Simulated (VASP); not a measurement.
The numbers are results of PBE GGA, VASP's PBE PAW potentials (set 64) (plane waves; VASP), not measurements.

VASP input:

**POSCAR**
```
AuAl2
1
    0.0000000000     2.9340000000     2.9340000000
    2.9340000000     0.0000000000     2.9340000000
    2.9340000000     2.9340000000     0.0000000000
Al Au
2 1
Direct
  0.2606210000   0.2408580000   0.2403370000
  0.7522950000   0.7460630000   0.7540330000
 -0.0129160000   0.0130790000   0.0056300000
```

INCAR:
```
ISIF=2
LWAVE=.FALSE.
LCHARG=.FALSE.
LMAXMIX=6   ! l cut-off of mixed one-centre charges
SIGMA=0.05   ! width (eV)
ISMEAR=0
LREAL=.FALSE.
SYSTEM=AuAl2
ALGO=Normal   ! blocked Davidson
NELM=100   ! most electronic steps
EDIFF=1E-6
PREC=Accurate
ENCUT=300   ! plane-wave cut-off (eV)
GGA=PE
LASPH=.TRUE.
```

**KPOINTS**
```
Automatic
0
Gamma
13 13 13
0 0 0
```

POTCAR, in this order: Al Au (PBE.64 set). Program: vasp_std.

Output of the run:

### OSZICAR
```
       N       E                     dE             d eps       ncg     rms          rms(c)
DAV:   1     0.360557282139E+02    0.36056E+02   -0.51983E+03 29108   0.734E+02
DAV:   2    -0.121186681554E+02   -0.48174E+02   -0.44843E+02 30536   0.159E+02
DAV:   3    -0.131516168414E+02   -0.10329E+01   -0.10214E+01 33036   0.225E+01
DAV:   4    -0.131584245050E+02   -0.68077E-02   -0.68055E-02 30260   0.216E+00
DAV:   5    -0.131585125508E+02   -0.88046E-04   -0.88039E-04 33108   0.251E-01    0.989E+00
DAV:   6    -0.118973659422E+02    0.12611E+01   -0.64812E+00 29992   0.289E+01    0.414E+00
DAV:   7    -0.118289964024E+02    0.68370E-01   -0.25987E-01 28268   0.568E+00    0.199E+00
DAV:   8    -0.117984160351E+02    0.30580E-01   -0.20399E-02 30812   0.115E+00    0.410E-01
DAV:   9    -0.117974383387E+02    0.97770E-03   -0.27910E-03 30232   0.637E-01    0.186E-01
DAV:  10    -0.117975645180E+02   -0.12618E-03   -0.23748E-04 28736   0.123E-01    0.330E-02
DAV:  11    -0.117975580041E+02    0.65139E-05   -0.82767E-06 32264   0.226E-02    0.100E-02
DAV:  12    -0.117975596893E+02   -0.16852E-05   -0.31564E-06 28208   0.128E-02    0.386E-03
DAV:  13    -0.117975599347E+02   -0.24546E-06   -0.30546E-07 15612   0.543E-03
   1 F= -.11797560E+02 E0= -.11797108E+02  d E =-.904252E-03
```

### OUTCAR
```
------------------------ aborting loop because EDIFF is reached ----------------------------------------
  FORCE on cell =-STRESS in cart. coord.  units (eV):
  Direction    XX          YY          ZZ          XY          YZ          ZX
  --------------------------------------------------------------------------------------
  Total        3.9836127      4.0449060      4.0615739     -0.1806964      0.5290948      0.1497736
  in kB      126.3506156    128.2946931    128.8233585     -5.7312555     16.7816137      4.7504592
  external PRESSURE =     127.8228891 kB  Pullay stress =       0.0000000 kB
  volume of cell :       50.51
      direct lattice vectors                 reciprocal lattice vectors
     0.000000000  2.934000000  2.934000000    -0.170415815  0.170415815  0.170415815
     2.934000000  0.000000000  2.934000000     0.170415815 -0.170415815  0.170415815
     2.934000000  2.934000000  0.000000000     0.170415815  0.170415815 -0.170415815
 POSITION                                       TOTAL-FORCE (eV/Angst)
 -----------------------------------------------------------------------------------
      1.41183      1.46981      1.47134         0.701887     -0.118560     -0.087094
      4.40128      4.41957      4.39618         0.204525     -0.251584      0.085019
      0.05489      2.91262      2.93448        -0.906412      0.370144      0.002076
 -----------------------------------------------------------------------------------
    total drift:                               -0.000311     -0.000089      0.000012
  FREE ENERGIE OF THE ION-ELECTRON SYSTEM (eV)
  ---------------------------------------------------
  free  energy   TOTEN  =       -11.7975599347 eV

  energy  without entropy=      -11.7966556824  energy(sigma->0) =      -11.79710781
```
(Selected blocks of OUTCAR.)

OUTCAR:
```
 val. band max:        8.5947517479   @ k =   0.0769   0.3846   0.2308

 cond. band min:       8.5968136412   @ k =   0.0769   0.0769  -0.3846


 Fermi energy:         8.5960294263

 k-point     1 :       0.0000    0.0000    0.0000
  band No.  band energies     occupation
      1      -2.4608      2.00000
      2       1.5858      2.00000
      3       1.5956      2.00000
      4       1.6488      2.00000
      5       2.6339      2.00000
      6       2.6442      2.00000
      7      11.2841      0.00000
      8      11.4761      0.00000
      9      11.5599      0.00000
     10      11.6168      0.00000
     11      12.8339      0.00000
     12      12.8772      0.00000

 k-point     2 :       0.0769    0.0000    0.0000
  band No.  band energies     occupation
      1      -2.3780      2.00000
      2       1.5627      2.00000
      3       1.6177      2.00000
      4       1.6699      2.00000
      5       2.6285      2.00000
      6       2.6380      2.00000
      7      10.2435      0.00000
      8      11.1934      0.00000
      9      11.3006      0.00000
     10      11.4394      0.00000
     11      13.1755      0.00000
     12      13.1992      0.00000

 k-point     3 :       0.0000    0.0769    0.0000
  band No.  band energies     occupation
      1      -2.3791      2.00000
      2       1.5816      2.00000
      3       1.6087      2.00000
      4       1.6580      2.00000
      5       2.6286      2.00000
      6       2.6403      2.00000
      7      10.2878      0.00000
      8      11.1790      0.00000
      9      11.2739      0.00000
     10      11.4547      0.00000
     11      13.1620      0.00000
     12      13.1746      0.00000

 k-point     4 :       0.0000    0.0000    0.0769
  band No.  band energies     occupation
      1      -2.3799      2.00000
      2       1.6013      2.00000
      3       1.6074      2.00000
      4       1.6380      2.00000
      5       2.6296      2.00000
      6       2.6408      2.00000
...
```

At this cut-off the stress carries a Pulay error, which pulls relaxed volumes low. Unless said otherwise, spin-orbit coupling is left out, though it shifts the bands of the heavy elements here.

The structure is a typed AuAl2 crystal (Fm-3m). The cell was not relaxed at this level, atoms are displaced from their ideal sites. The electron count is odd and the run is not spin-polarised, which forces a metal.
